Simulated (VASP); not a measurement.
Output of a VASP run:

File OSZICAR:
```
       N       E                     dE             d eps       ncg     rms          rms(c)
DAV:   1     0.765509805653E+02    0.76551E+02   -0.82832E+03  1848   0.133E+03
DAV:   2    -0.246425787495E+02   -0.10119E+03   -0.97112E+02  2120   0.320E+02
DAV:   3    -0.277279115378E+02   -0.30853E+01   -0.30289E+01  2346   0.503E+01
DAV:   4    -0.277706175128E+02   -0.42706E-01   -0.42414E-01  2153   0.568E+00
DAV:   5    -0.277714260731E+02   -0.80856E-03   -0.80604E-03  2368   0.589E-01    0.249E+01
DAV:   6    -0.243981768304E+02    0.33732E+01   -0.16733E+01  2018   0.320E+01    0.944E+00
DAV:   7    -0.243132449768E+02    0.84932E-01   -0.38060E-01  2033   0.539E+00    0.573E+00
DAV:   8    -0.242796771262E+02    0.33568E-01   -0.78837E-02  1985   0.247E+00    0.361E-01
DAV:   9    -0.242782505797E+02    0.14265E-02   -0.97275E-03  2100   0.627E-01    0.159E-01
DAV:  10    -0.242780339761E+02    0.21660E-03   -0.13053E-03  2118   0.354E-01    0.301E-02
DAV:  11    -0.242780179046E+02    0.16071E-04   -0.80082E-05  2117   0.851E-02    0.137E-02
DAV:  12    -0.242780180397E+02   -0.13502E-06   -0.24529E-06  1911   0.178E-02
   1 F= -.24278018E+02 E0= -.24277879E+02  d E =-.242780E+02
       N       E                     dE             d eps       ncg     rms          rms(c)
DAV:   1    -0.246761675823E+02   -0.39815E+00   -0.16663E+01  1863   0.579E+01    0.846E+00
DAV:   2    -0.242970252367E+02    0.37914E+00   -0.55050E-01  1884   0.103E+01    0.312E+00
DAV:   3    -0.241932609188E+02    0.10376E+00   -0.21511E-01  1953   0.585E+00    0.465E-01
DAV:   4    -0.241906301839E+02    0.26307E-02   -0.87638E-03  2201   0.113E+00    0.409E-01
DAV:   5    -0.241908162889E+02   -0.18610E-03   -0.98816E-04  2183   0.319E-01    0.466E-02
DAV:   6    -0.241908231956E+02   -0.69067E-05   -0.27209E-05  2109   0.586E-02    0.196E-02
DAV:   7    -0.241908227684E+02    0.42719E-06   -0.63002E-07  1254   0.986E-03
   2 F= -.24190823E+02 E0= -.24190678E+02  d E =0.871953E-01
       N       E                     dE             d eps       ncg     rms          rms(c)
DAV:   1    -0.245456729581E+02   -0.35485E+00   -0.90185E+00  1863   0.449E+01    0.598E+00
DAV:   2    -0.243457676099E+02    0.19991E+00   -0.31690E-01  1887   0.732E+00    0.216E+00
DAV:   3    -0.242970823312E+02    0.48685E-01   -0.95917E-02  1974   0.340E+00    0.377E-01
DAV:   4    -0.242940537284E+02    0.30286E-02   -0.87880E-03  2158   0.120E+00    0.263E-01
DAV:   5    -0.242942064802E+02   -0.15275E-03   -0.65154E-04  2233   0.258E-01    0.400E-02
DAV:   6    -0.242941999053E+02    0.65750E-05   -0.58125E-05  2078   0.590E-02    0.211E-02
DAV:   7    -0.242942002992E+02   -0.39396E-06   -0.19841E-06  1713   0.136E-02
   3 F= -.24294200E+02 E0= -.24294060E+02  d E =-.161823E-01
       N       E                     dE             d eps       ncg     rms          rms(c)
DAV:   1    -0.242942298430E+02   -0.29938E-04   -0.70007E-04  1875   0.383E-01    0.521E-02
DAV:   2    -0.242942139621E+02    0.15881E-04   -0.24166E-05  1896   0.650E-02    0.190E-02
DAV:   3    -0.242942099585E+02    0.40036E-05   -0.81344E-06  1956   0.330E-02    0.273E-03
DAV:   4    -0.242942097910E+02    0.16748E-06   -0.48035E-07   951   0.897E-03
   4 F= -.24294210E+02 E0= -.24294069E+02  d E =-.161918E-01
```

### OUTCAR
```
------------------------ aborting loop because EDIFF is reached ----------------------------------------
  FORCE on cell =-STRESS in cart. coord.  units (eV):
  Direction    XX          YY          ZZ          XY          YZ          ZX
  --------------------------------------------------------------------------------------
  Total       -0.0045249     -0.0045249     -0.0045249     -0.0000000     -0.0000000      0.0000000
  in kB       -0.3355053     -0.3355053     -0.3355053     -0.0000000     -0.0000000      0.0000000
  external PRESSURE =      -0.3355053 kB  Pullay stress =       0.0000000 kB
  volume of cell :       21.61
      direct lattice vectors                 reciprocal lattice vectors
    -0.000000000  2.210696669  2.210696669    -0.226173046  0.226173046  0.226173046
     2.210696669 -0.000000000  2.210696669     0.226173046 -0.226173046  0.226173046
     2.210696669  2.210696669 -0.000000000     0.226173046  0.226173046 -0.226173046
  FREE ENERGIE OF THE ION-ELECTRON SYSTEM (eV)
  ---------------------------------------------------
  free  energy   TOTEN  =       -24.2942097910 eV

  energy  without entropy=      -24.2937882892  energy(sigma->0) =      -24.29406929

 reached required accuracy - stopping structural energy minimisation
```
(Selected blocks of OUTCAR.)

POSCAR:
```
TaC
1
    0.0000000000     2.2300000000     2.2300000000
    2.2300000000     0.0000000000     2.2300000000
    2.2300000000     2.2300000000     0.0000000000
Ta C
1 1
Direct
  0.0000000000   0.0000000000   0.0000000000
  0.5000000000   0.5000000000   0.5000000000
```

Reconstruct the remaining input files.

This is not unique; one that fits is the input of the run itself, LDA (Ceperley-Alder, Perdew-Zunger), plane waves, VASP's LDA PAW potentials (set 64).

INCAR:
```
SYSTEM = TaC
PREC = Accurate
ENCUT = 520
EDIFF = 1E-6
NELM = 100
ALGO = Normal
LREAL = .FALSE.
LASPH = .TRUE.
ISMEAR = 1
SIGMA = 0.1
LMAXMIX = 6
LWAVE = .FALSE.
LCHARG = .FALSE.
IBRION = 2
ISIF = 3
NSW = 60
EDIFFG = -0.01
```

### KPOINTS
```
Automatic mesh
0
Gamma
13 13 13
0 0 0
```

POTCAR, in this order: Ta_pv C (LDA.64 set). Program: vasp_std.

Energy and stress use the plane-wave basis of the starting cell.

The compound is TaC in the rock salt structure. This run relaxes it. Symmetry was kept, so distortions that lower it aren't found. The electron count is odd and the run is not spin-polarised, which forces a metal.
